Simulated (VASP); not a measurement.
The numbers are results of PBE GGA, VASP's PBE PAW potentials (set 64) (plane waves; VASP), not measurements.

VASP input:

### KPOINTS
```
Regular mesh
0
gamma
 7 7 7
```

INCAR:
```
! general
SYSTEM   =  Ir
PREC     =  Accurate
ENCUT    =  300   ! plane-wave cut-off (eV)
LREAL    =  .FALSE.   ! projection in real space or not
LASPH    =  .TRUE.   ! aspherical one-centre terms

! electronic loop
EDIFF    =  1E-6
NELM     =  100   ! most electronic steps
ALGO     =  Normal   ! blocked Davidson
LMAXMIX  =  6   ! l cut-off of mixed one-centre charges

! smearing
ISMEAR   =  -1
SIGMA    =  0.05   ! width (eV)

! functional
GGA      =  PE

! ions
ISIF     =  2   ! forces and stress, cell fixed

! output
LWAVE    =  .FALSE.
LCHARG   =  .FALSE.
```

File POSCAR:
```
Ir
1.9705140
  0.0000000000   1.0000000000   1.0000000000
  1.0000000000   0.0000000000   1.0000000000
  1.0000000000   1.0000000000   0.0000000000
Ir
1
Direct
  0.0000000000   0.0000000000   0.0000000000
```

POTCAR, in this order: Ir (PBE.64 set). Program: vasp_std.

At this cut-off the stress carries a Pulay error, which pulls relaxed volumes low. Gaps are read on the run's mesh, which can miss a band edge. Unless said otherwise, spin-orbit coupling is left out, though it shifts the bands of the heavy elements here.

**Question.** Estimate the energy per atom (σ→0), pressure, band gap (on the k-mesh).

**Answer.** 
The energy per atom (σ→0) comes out as -8.878 eV/atom and the band gap (on the k-mesh) is none (metal, semimetal or under 0.01 eV). The pressure is -17.83 GPa.

File OSZICAR:
```
...
DAV:   5    -0.946606932463E+01   -0.69864E-05   -0.69854E-05   480   0.544E-02    0.120E+01
DAV:   6    -0.895615250733E+01    0.50992E+00   -0.12083E+00   352   0.148E+01    0.479E+00
DAV:   7    -0.888623634533E+01    0.69916E-01   -0.24988E-01   376   0.625E+00    0.166E+00
DAV:   8    -0.888065514330E+01    0.55812E-02   -0.29710E-03   352   0.604E-01    0.228E-01
DAV:   9    -0.888051226764E+01    0.14288E-03   -0.58308E-04   368   0.299E-01    0.153E-02
DAV:  10    -0.888051893433E+01   -0.66667E-05   -0.48955E-06   424   0.222E-02    0.215E-03
DAV:  11    -0.888051950299E+01   -0.56867E-06   -0.14800E-07   168   0.351E-03
   1 F= -.88805195E+01 E0= -.88782667E+01  d E =-.450553E-02
```

The structure is fcc Ir from a computed database's entry, with the cell scaled on purpose; it is stretched, hence the large negative pressure. How it stands against other phases isn't given here. The cell was not relaxed at this level. The k-mesh is coarse (spacing up to 0.39 per Å, 2π included), so the numbers may not be converged in it. The run is one of a series of settings (KPOINTS 7×7×7 Γ-centred mesh against the base run), some of them coarse on purpose.
